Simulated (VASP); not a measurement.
Consider the following.

```
CELL_PARAMETERS angstrom
      4.27997     0.00000     0.00000
     -2.13999     3.70657     0.00000
      0.00000     0.00000     5.25205
ATOMIC_POSITIONS crystal
  Ba 0.00000 0.00000 0.00053
  Ga 0.66667 0.33333 0.54248
  Si 0.33333 0.66667 0.45877
  H  0.66667 0.33333 0.87192
```

All values below come from r2SCAN meta-GGA, VASP's PBE PAW potentials (set 64) (plane waves; VASP). Run with 400 eV cut-off, 6×6×4 Γ-centred mesh, Gaussian smearing of 0.050 eV, potentials Ba_sv Ga_d Si H.

Unless said otherwise, spin-orbit coupling is left out, though it shifts the bands of the heavy elements here.

Task: Predict the energy per atom (σ→0), band gap (on the k-mesh) with the smallest direct gap where there is one.

Result: 
```json
{
 "band gap (on the k-mesh)": "0.75 eV",
 "smallest direct gap (on the k-mesh)": "1.19 eV",
 "energy per atom (σ→0)": "-13.026 eV/atom"
}
```

The absolute energy has meaning only against runs of the same code, potentials and settings.

The structure comes from a computed database's BaGaSiH entry (P3m1); how it stands against other phases isn't given here. It was relaxed first. The start is the result of an earlier pass.
